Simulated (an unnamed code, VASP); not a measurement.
**AlGaN2 (GaN/AlN (0001) stack, 7 and 7 bilayers, on GaN): VASP beside the unnamed code**

Aim: how closely do two programs agree when they are given the same cell, functional and k mesh? The structure shown is the start of the unnamed-code relaxation below; VASP solves that cell, so the two are compared at the walk's first step.

Program: the unnamed code. Level of theory: plane waves, with VASP 6.6.1 beside it; PBE. Results are calculated unless marked as measured.

**1. Starting point**

The cell holds 112 atoms: 28 Ga, 56 N and 28 Al. Its edges and angles: a = 6.440 Å, b = 6.440 Å, c = 35.840 Å, α = 90.0°, β = 90.0°, γ = 120.0°. It derives from GaN (wurtzite GaN). Wurtzite (0001) bilayers, 2 x 2 surface cells at the lattice constant of GaN (3.22 A): 7 of GaN and 7 of AlN, periodic; (so at first; earlier steps may have moved the atoms), displaced by a Gaussian of 0.015 A. Lattice constants are starting values near those of PBE. The structure's axis is c.

**2. The unnamed code: relaxation, PBE**

The unnamed code runs on its default PAW (the set named soft_2) files.

The two programs are compared at the cell with which this relaxation starts, whose forces are those of its first step.

File input.yaml:

```yaml
crystal:
  lattice:
    - [6.44, 0.0, 0.0]
    - [-3.22, 5.5772, 0.0]
    - [0.0, 0.0, 35.84]
  atoms:
    - { symbol: Ga, position: [0.16998, 0.33208, 0.01787] }
    - { symbol: "N", position: [0.16655, 0.33121, 0.0731] }
    - { symbol: Ga, position: [0.99764, 0.99528, 0.09139] }
    - { symbol: "N", position: [0.00056, 0.99832, 0.14613] }
    - { symbol: Ga, position: [0.16749, 0.33263, 0.16396] }
    - { symbol: "N", position: [0.16403, 0.33482, 0.21936] }
    - { symbol: Ga, position: [0.99859, 0.99589, 0.23786] }
    - { symbol: "N", position: [0.99984, 0.99896, 0.29326] }
    - { symbol: Ga, position: [0.16461, 0.32943, 0.3101] }
    - { symbol: "N", position: [0.16275, 0.33616, 0.36534] }
    - { symbol: Ga, position: [0.99971, 0.00288, 0.38268] }
    - { symbol: "N", position: [0.99847, 0.99445, 0.43834] }
    - { symbol: Ga, position: [0.16583, 0.33727, 0.45721] }
    - { symbol: "N", position: [0.16703, 0.33559, 0.51164] }
    - { symbol: Al, position: [0.00031, 0.99798, 0.52719] }
    - { symbol: "N", position: [0.99632, 0.00103, 0.58241] }
    - { symbol: Al, position: [0.16659, 0.33192, 0.59846] }
    - { symbol: "N", position: [0.16736, 0.33361, 0.65133] }
    - { symbol: Al, position: [0.99928, 0.99917, 0.66681] }
    - { symbol: "N", position: [0.00104, 0.99975, 0.72148] }
    - { symbol: Al, position: [0.16324, 0.32821, 0.73712] }
    - { symbol: "N", position: [0.17011, 0.3323, 0.79036] }
    - { symbol: Al, position: [0.99581, 0.99718, 0.80679] }
    - { symbol: "N", position: [0.99927, 0.00403, 0.86037] }
    - { symbol: Al, position: [0.16885, 0.3372, 0.8773] }
    - { symbol: "N", position: [0.16662, 0.33423, 0.93055] }
    - { symbol: Al, position: [0.99716, 0.99522, 0.9467] }
    - { symbol: "N", position: [0.00264, 0.00112, 0.99961] }
    - { symbol: Ga, position: [0.16542, 0.83174, 0.01773] }
    - { symbol: "N", position: [0.17174, 0.83745, 0.07338] }
    - { symbol: Ga, position: [0.00219, 0.50182, 0.09095] }
    - { symbol: "N", position: [0.99892, 0.49819, 0.14618] }
    - { symbol: Ga, position: [0.1731, 0.83567, 0.16392] }
    - { symbol: "N", position: [0.1644, 0.83101, 0.21946] }
    - { symbol: Ga, position: [0.99897, 0.49612, 0.23737] }
    - { symbol: "N", position: [0.00059, 0.50384, 0.29248] }
    - { symbol: Ga, position: [0.17005, 0.8321, 0.31015] }
    - { symbol: "N", position: [0.16878, 0.83617, 0.36575] }
    - { symbol: Ga, position: [0.99737, 0.50049, 0.38338] }
    - { symbol: "N", position: [0.99813, 0.49826, 0.43935] }
    - { symbol: Ga, position: [0.16462, 0.83106, 0.45674] }
    - { symbol: "N", position: [0.16687, 0.83313, 0.51205] }
    - { symbol: Al, position: [0.00163, 0.50097, 0.52831] }
    - { symbol: "N", position: [0.99983, 0.49834, 0.58132] }
    - { symbol: Al, position: [0.16574, 0.8339, 0.59721] }
    - { symbol: "N", position: [0.16252, 0.83357, 0.65067] }
    - { symbol: Al, position: [0.99596, 0.501, 0.66711] }
    - { symbol: "N", position: [0.00044, 0.49857, 0.72051] }
    - { symbol: Al, position: [0.16308, 0.83195, 0.73705] }
    - { symbol: "N", position: [0.16437, 0.83258, 0.79009] }
    - { symbol: Al, position: [0.99762, 0.49518, 0.80684] }
    - { symbol: "N", position: [0.00309, 0.50294, 0.86121] }
    - { symbol: Al, position: [0.16406, 0.83537, 0.87718] }
    - { symbol: "N", position: [0.1677, 0.83083, 0.93042] }
    - { symbol: Al, position: [0.00232, 0.49597, 0.94663] }
    - { symbol: "N", position: [0.00165, 0.49813, 0.00024] }
    - { symbol: Ga, position: [0.66308, 0.33115, 0.01752] }
    - { symbol: "N", position: [0.66699, 0.33309, 0.0735] }
    - { symbol: Ga, position: [0.49763, 0.99965, 0.09136] }
    - { symbol: "N", position: [0.49952, 0.99644, 0.14648] }
    - { symbol: Ga, position: [0.66607, 0.33437, 0.16419] }
    - { symbol: "N", position: [0.66966, 0.33365, 0.21853] }
    - { symbol: Ga, position: [0.49779, 0.00197, 0.23706] }
    - { symbol: "N", position: [0.50302, 0.00074, 0.2921] }
    - { symbol: Ga, position: [0.6681, 0.33116, 0.30941] }
    - { symbol: "N", position: [0.6689, 0.32819, 0.36578] }
    - { symbol: Ga, position: [0.50238, 0.0004, 0.38267] }
    - { symbol: "N", position: [0.50043, 0.99612, 0.43805] }
    - { symbol: Ga, position: [0.66688, 0.33545, 0.4566] }
    - { symbol: "N", position: [0.66796, 0.33214, 0.51165] }
    - { symbol: Al, position: [0.49693, 0.99915, 0.52815] }
    - { symbol: "N", position: [0.49994, 0.00128, 0.58123] }
    - { symbol: Al, position: [0.66534, 0.33344, 0.59757] }
    - { symbol: "N", position: [0.66829, 0.33381, 0.65196] }
    - { symbol: Al, position: [0.49918, 0.99939, 0.66698] }
    - { symbol: "N", position: [0.50097, 0.00184, 0.72067] }
    - { symbol: Al, position: [0.66752, 0.33527, 0.73711] }
    - { symbol: "N", position: [0.66677, 0.33595, 0.79078] }
    - { symbol: Al, position: [0.5025, 0.00315, 0.8074] }
    - { symbol: "N", position: [0.49848, 0.99859, 0.86061] }
    - { symbol: Al, position: [0.6638, 0.32822, 0.87721] }
    - { symbol: "N", position: [0.6677, 0.33531, 0.92975] }
    - { symbol: Al, position: [0.50221, 0.99842, 0.94638] }
    - { symbol: "N", position: [0.49651, 0.99955, 0.9999] }
    - { symbol: Ga, position: [0.66682, 0.83451, 0.01788] }
    - { symbol: "N", position: [0.66831, 0.83207, 0.07269] }
    - { symbol: Ga, position: [0.5008, 0.50169, 0.09148] }
    - { symbol: "N", position: [0.49952, 0.49525, 0.14636] }
    - { symbol: Ga, position: [0.67015, 0.8335, 0.16385] }
    - { symbol: "N", position: [0.66671, 0.83198, 0.21958] }
    - { symbol: Ga, position: [0.50184, 0.50375, 0.23737] }
    - { symbol: "N", position: [0.49913, 0.50163, 0.2928] }
    - { symbol: Ga, position: [0.66477, 0.83219, 0.3093] }
    - { symbol: "N", position: [0.66798, 0.83175, 0.36463] }
    - { symbol: Ga, position: [0.49558, 0.4994, 0.38369] }
    - { symbol: "N", position: [0.50043, 0.50127, 0.43816] }
    - { symbol: Ga, position: [0.66473, 0.83572, 0.45668] }
    - { symbol: "N", position: [0.66832, 0.83678, 0.51132] }
    - { symbol: Al, position: [0.5004, 0.50276, 0.52867] }
    - { symbol: "N", position: [0.50228, 0.50452, 0.58122] }
    - { symbol: Al, position: [0.6672, 0.83287, 0.59699] }
    - { symbol: "N", position: [0.66852, 0.83584, 0.65117] }
    - { symbol: Al, position: [0.50171, 0.50375, 0.66689] }
    - { symbol: "N", position: [0.49563, 0.49824, 0.72048] }
    - { symbol: Al, position: [0.67022, 0.83417, 0.7368] }
    - { symbol: "N", position: [0.66908, 0.84103, 0.79048] }
    - { symbol: Al, position: [0.49863, 0.50082, 0.80719] }
    - { symbol: "N", position: [0.49929, 0.49756, 0.86001] }
    - { symbol: Al, position: [0.66798, 0.83319, 0.87599] }
    - { symbol: "N", position: [0.67044, 0.83542, 0.93014] }
    - { symbol: Al, position: [0.49971, 0.50062, 0.94614] }
    - { symbol: "N", position: [0.49729, 0.50087, 0.9994] }
kpoints:
  mp_grid: { grid: [3, 3, 1] }
hamiltonian:
  xc: pbe
scf:
  occupations: { method: fermi_dirac, width: 0.025 }
output:
  forces: true
relax:
  f_tol: 0.04
  max_steps: 150
  cell: { fix: [a, b, alpha, beta, gamma] }
```

The run is started by

```bash
$ dft run input.yaml --threads 8 --pin off --max-ram 15872MiB --backend cpu --events-out ev --progress --plain --runs-dir out
```

Numbers of over 12 decimals in the logs are rounded to 6 here.

Log:

```text
Engine: dft, aarch64-unknown-linux-gnu
Pseudopotentials: kind: paw
Pseudopotential: Ga, paw, valence charge 13, recommended cutoff 420 eV (normal), Ga.paw
Pseudopotential: N, paw, valence charge 5, recommended cutoff 420 eV (normal), N.paw
Pseudopotential: Al, paw, valence charge 3, recommended cutoff 420 eV (normal), Al.paw
Functional definition: PBE
  parameter kappa = 0.804
  parameter beta = 0.066725
  exchange = pbe_x(kappa = kappa, mu = beta*pi^2/3)
  correlation = pbe_c(beta = beta)
Crystal: 112 atoms, lattice volume = 1287.271 Å³
Basis set: ecut = 420 eV, 25223 PW (Γ), exchange–correlation on 90×90×480 points (8 copies of the dense FFT grid, shifted against one another)
Bands: 476, of which v1, the nominal top of the filled ones, is band 364 counted from 1 (363 counted from 0)
Symmetry: 1 space group operations
Space group: P1 (ITA 1), of the structure as read, at distance tolerance 1.1e-4 Å
k-points: 5 of 9 (time reversal used)
Non-local potential: Ga, projectors of the file, l = 0: 2, l = 1: 2, l = 2: 3, l = 3: 1
Non-local potential: N, projectors of the file, l = 0: 2, l = 1: 2, l = 2: 1
Non-local potential: Al, projectors of the file, l = 0: 2, l = 1: 2, l = 2: 1
PAW form: soft (Blöchl's): semilocal exchange-correlation on the pseudo side does not see the compensation charge
PAW one-centre angular grid: Ga, 590 points (default); XC on 64 Gauss nodes
PAW one-centre angular grid: N, 110 points (default); XC on 64 Gauss nodes
PAW one-centre angular grid: Al, 110 points (default); XC on 64 Gauss nodes
Initial density: superposition of atomic densities (neutral atoms: chi_scale 0, normalization atom), corrected by the library's trained network
Initial wavefunctions: pseudopotential atomic-orbital guess
Functional: x = pbe(κ = 0.804, μ = 0.219515), c = pbe(β = 0.066725)
SCF iter   1: F=—  HF=-142578.657892 eV  |F-HF|=—  |Δ(HF+E_count)|=         —  Δρ=1.05e-3  dr2=3.15e-2  ethr=1.77e-3  ⟨swp⟩=6.0  Hψ=10176  notcnv=0  defer=84
preconditioner: auto → Resta (q_TF=auto, 2.481 Å⁻¹)  ε∞=4.3  [insulator: Δε(μ)=1.876 eV  Ē_g=15.299 eV  σ=0.025 eV  W_gap=1.00  n_scr=346 (ndim 8)  ℏωp=27.9 eV  f_vac=0.000  D(μ)=0.00/eV (n_scr^D=0)  ε∞_Penn≈4.3]
SCF iter   2: F=—  HF=-142578.660795 eV  |F-HF|=—  |Δ(HF+E_count)|=   2.90e-3  Δρ=6.15e-4  dr2=1.77e-2  ethr=4.33e-6  ⟨swp⟩=2.0  Hψ=4440  notcnv=0  defer=436
SCF iter   3: F=—  HF=-142578.661373 eV  |F-HF|=—  |Δ(HF+E_count)|=   5.77e-4  Δρ=2.29e-4  dr2=4.36e-3  ethr=2.43e-6  ⟨swp⟩=2.0  Hψ=3481  notcnv=0  defer=436
SCF iter   4: F=—  HF=-142578.660671 eV  |F-HF|=—  |Δ(HF+E_count)|=   7.02e-4  Δρ=1.24e-4  dr2=2.10e-3  ethr=5.99e-7  ⟨swp⟩=2.0  Hψ=3585  notcnv=0  defer=436
SCF iter   5: F=—  HF=-142578.660396 eV  |F-HF|=—  |Δ(HF+E_count)|=   2.75e-4  Δρ=7.30e-5  dr2=7.35e-4  ethr=2.89e-7  ⟨swp⟩=2.0  Hψ=3485  notcnv=0  defer=436
SCF iter   6: F=—  HF=-142578.660309 eV  |F-HF|=—  |Δ(HF+E_count)|=   8.69e-5  Δρ=3.46e-5  dr2=2.10e-4  ethr=1.01e-7  ⟨swp⟩=2.0  Hψ=2235  notcnv=0  defer=436
SCF iter   7: F=—  HF=-142578.660279 eV  |F-HF|=—  |Δ(HF+E_count)|=   3.02e-5  Δρ=1.92e-5  dr2=1.25e-5  ethr=2.88e-8  ⟨swp⟩=2.0  Hψ=2453  notcnv=0  defer=436
SCF iter   8: F=—  HF=-142578.660508 eV  |F-HF|=—  |Δ(HF+E_count)|=   2.29e-4  Δρ=1.18e-5  dr2=1.90e-6  ethr=1.72e-9  ⟨swp⟩=2.0  Hψ=4190  notcnv=0  defer=533
SCF iter   9: F=—  HF=-142578.660507 eV  |F-HF|=—  |Δ(HF+E_count)|=   4.12e-7  Δρ=4.82e-6  dr2=3.84e-7  ethr=2.61e-10  ⟨swp⟩=2.0  Hψ=3659  notcnv=0  defer=533
SCF iter  10: F=-142578.660507 eV  HF=-142578.660507 eV  |F-HF|=8.92e-8  |Δ(HF+E_count)|=   4.85e-8  Δρ=1.94e-6  dr2=6.67e-8  ethr=1.37e-11  ⟨swp⟩=4.0  Hψ=7724  notcnv=0
SCF 1 converged in 10 iterations: F = -142578.660507 eV  dr2 = 6.67e-8
  greatest PAW one-centre occupation: 0.995 electrons in one spin orbital (limit 2), on the Ga atom at site 0 (counted from 0), in its partial waves of l = 2
relax step   1: F+E_penalty+E_count = -142578.66050709 eV  Δ(F+E_penalty+E_count) = +0.000e0 eV  max|allowed force component| = 8.260e-1 eV/Å  Δτ_max = 0.0000 Å  P = -4.444 GPa  Ω = 1287.271 Å³  fix = [a, b, alpha, beta, gamma]  reactions: a -5.872, b -6.359 GPa; alpha -0.055, beta -0.096, gamma +3.440 GPa/rad  (10 SCF iters, dr2 threshold 1.00e-7 eV, accepted)
Crystal: 112 atoms, lattice volume = 1282.823 Å³
Basis set: ecut = 420 eV, 25103 PW (Γ), exchange–correlation on 90×90×480 points (8 copies of the dense FFT grid, shifted against one another)
Initial density: handed on by an earlier stage of this run
Initial wavefunctions: those handed on with the density
iter 1 solved again at ethr=2.54e-5 eV; its pass at ethr=3.10e-3 eV (dr2=1.85e-1 eV) is discarded
SCF iter   1: F=—  HF=-142579.208192 eV  |F-HF|=—  |Δ(HF+E_count)|=         —  Δρ=5.10e-3  dr2=1.89e-1  ethr=2.54e-5  ⟨swp⟩=6.2  Hψ=9273  notcnv=0  defer=8
[...]
- { symbol: Ga, position: [0.999935, 0.999810, 0.237035] }
    - { symbol: N, position: [0.999927, 0.999845, 0.292726] }
    - { symbol: Ga, position: [0.166595, 0.333181, 0.310458] }
    - { symbol: N, position: [0.166582, 0.333232, 0.366155] }
    - { symbol: Ga, position: [0.999927, -9.87922089167155e-5, 0.383875] }
    - { symbol: N, position: [0.999960, 0.999936, 0.439576] }
    - { symbol: Ga, position: [0.166629, 0.333288, 0.457379] }
    - { symbol: N, position: [0.166627, 0.333336, 0.513209] }
    - { symbol: Al, position: [-3.753639837722478e-5, 1.000003, 0.528792] }
    - { symbol: N, position: [0.999981, 1.7353404817881346e-5, 0.582397] }
    - { symbol: Al, position: [0.166645, 0.333343, 0.598233] }
    - { symbol: N, position: [0.166640, 0.333326, 0.651795] }
    - { symbol: Al, position: [0.999968, 0.999988, 0.667609] }
    - { symbol: N, position: [-3.8904358982738696e-5, 0.999970, 0.721178] }
    - { symbol: Al, position: [0.166626, 0.333294, 0.736990] }
    - { symbol: N, position: [0.166623, 0.333282, 0.790561] }
    - { symbol: Al, position: [0.999948, 0.999944, 0.806376] }
    - { symbol: N, position: [0.999938, -7.82274865054596e-5, 0.859947] }
    - { symbol: Al, position: [0.166603, 0.333246, 0.875774] }
    - { symbol: N, position: [0.166598, 0.333209, 0.929339] }
    - { symbol: Al, position: [0.999921, 0.999861, 0.945137] }
    - { symbol: N, position: [-8.49142311590385e-5, -0.000188754, 0.998791] }
    - { symbol: Ga, position: [0.166576, 0.833122, 0.016797] }
    - { symbol: N, position: [0.166593, 0.833127, 0.072467] }
    - { symbol: Ga, position: [-6.890215352445273e-5, 0.499793, 0.090189] }
    - { symbol: N, position: [0.999918, 0.499795, 0.145879] }
    - { symbol: Ga, position: [0.166593, 0.833128, 0.163613] }
    - { symbol: N, position: [0.166603, 0.833145, 0.219301] }
    - { symbol: Ga, position: [0.999935, 0.499814, 0.237036] }
    - { symbol: N, position: [-7.488676179903675e-5, 0.499849, 0.292727] }
    - { symbol: Ga, position: [0.166595, 0.833184, 0.310458] }
    - { symbol: N, position: [0.166593, 0.833238, 0.366155] }
    - { symbol: Ga, position: [0.999926, 0.499905, 0.383874] }
    - { symbol: N, position: [0.999964, 0.499949, 0.439575] }
    - { symbol: Ga, position: [0.166624, 0.833280, 0.457380] }
    - { symbol: N, position: [0.166632, 0.833340, 0.513213] }
    - { symbol: Al, position: [-5.476245260227497e-5, 0.499997, 0.528793] }
    - { symbol: N, position: [0.999975, 0.500007, 0.582394] }
    - { symbol: Al, position: [0.166644, 0.833337, 0.598230] }
    - { symbol: N, position: [0.166633, 0.833317, 0.651794] }
    - { symbol: Al, position: [0.999969, 0.499990, 0.667613] }
    - { symbol: N, position: [-3.735017004286023e-5, 0.499972, 0.721179] }
    - { symbol: Al, position: [0.166624, 0.833303, 0.736990] }
    - { symbol: N, position: [0.166620, 0.833285, 0.790564] }
    - { symbol: Al, position: [0.999946, 0.499934, 0.806374] }
    - { symbol: N, position: [-5.6319395648180004e-5, 0.499916, 0.859945] }
    - { symbol: Al, position: [0.166607, 0.833247, 0.875771] }
    - { symbol: N, position: [0.166590, 0.833207, 0.929339] }
    - { symbol: Al, position: [-7.156689794138305e-5, 0.499858, 0.945139] }
[...]
- { symbol: Ga, position: [0.666573, 0.333118, 0.016801] }
[...]
- { symbol: Ga, position: [0.499918, 0.999787, 0.090190] }
[...]
- { symbol: Ga, position: [0.666584, 0.333125, 0.163613] }
[...]
- { symbol: Ga, position: [0.499934, -0.000181596, 0.237036] }
[...]
- { symbol: Ga, position: [0.666595, 0.333176, 0.310458] }
[...]
- { symbol: Ga, position: [0.499928, -9.703005401345533e-5, 0.383875] }
[...]
- { symbol: Ga, position: [0.666629, 0.333274, 0.457378] }
[...]
- { symbol: Al, position: [0.499949, 1.000005, 0.528795] }
[...]
- { symbol: Al, position: [0.666645, 0.333336, 0.598233] }
[...]
- { symbol: Al, position: [0.499971, 0.999989, 0.667609] }
[...]
- { symbol: Al, position: [0.666625, 0.333304, 0.736990] }
[...]
- { symbol: Al, position: [0.499950, -5.501578483227384e-5, 0.806376] }
[...]
- { symbol: Al, position: [0.666603, 0.333243, 0.875773] }
[...]
- { symbol: Al, position: [0.499926, 0.999863, 0.945139] }
[...]
- { symbol: Ga, position: [0.666588, 0.833125, 0.016801] }
[...]
- { symbol: Ga, position: [0.499935, 0.499796, 0.090192] }
[...]
- { symbol: Ga, position: [0.666589, 0.833125, 0.163614] }
[...]
- { symbol: Ga, position: [0.499935, 0.499820, 0.237036] }
[...]
- { symbol: Ga, position: [0.666592, 0.833179, 0.310457] }
[...]
- { symbol: Ga, position: [0.499925, 0.499906, 0.383872] }
[...]
- { symbol: Ga, position: [0.666629, 0.833272, 0.457383] }
    - { symbol: N, position: [0.666626, 0.833333, 0.513213] }
    - { symbol: Al, position: [0.499938, 0.499988, 0.528796] }
    - { symbol: N, position: [0.499981, 0.500008, 0.582397] }
    - { symbol: Al, position: [0.666649, 0.833335, 0.598229] }
    - { symbol: N, position: [0.666638, 0.833323, 0.651795] }
    - { symbol: Al, position: [0.499975, 0.499996, 0.667610] }
    - { symbol: N, position: [0.499960, 0.499973, 0.721178] }
    - { symbol: Al, position: [0.666625, 0.833301, 0.736991] }
    - { symbol: N, position: [0.666621, 0.833288, 0.790564] }
    - { symbol: Al, position: [0.499940, 0.499935, 0.806377] }
    - { symbol: N, position: [0.499937, 0.499914, 0.859945] }
    - { symbol: Al, position: [0.666601, 0.833247, 0.875772] }
    - { symbol: N, position: [0.666598, 0.833214, 0.929339] }
    - { symbol: Al, position: [0.499926, 0.499863, 0.945138] }
    - { symbol: N, position: [0.499915, 0.499802, 0.998793] }
```

Wall time 14 min (8 threads of Arm Neoverse N1, shared host); peak memory 10 GiB.

[end of part 1 of 2]

[Lines on the potential files, build, host, timing and source positions are cut from VASP's logs without a mark.]

[Logs are printed without paths, hosts, clocks, repeated set-up lines and the standing remarks that a program may print on its own settings, such as how far it seeks lower states.]

[Hosts, paths, dates, database ids (printed as entryN), source tags and the programs' standing remarks are cut or masked in the printed files.]

[VASP runs that did not converge can be left out without a line of their own.]
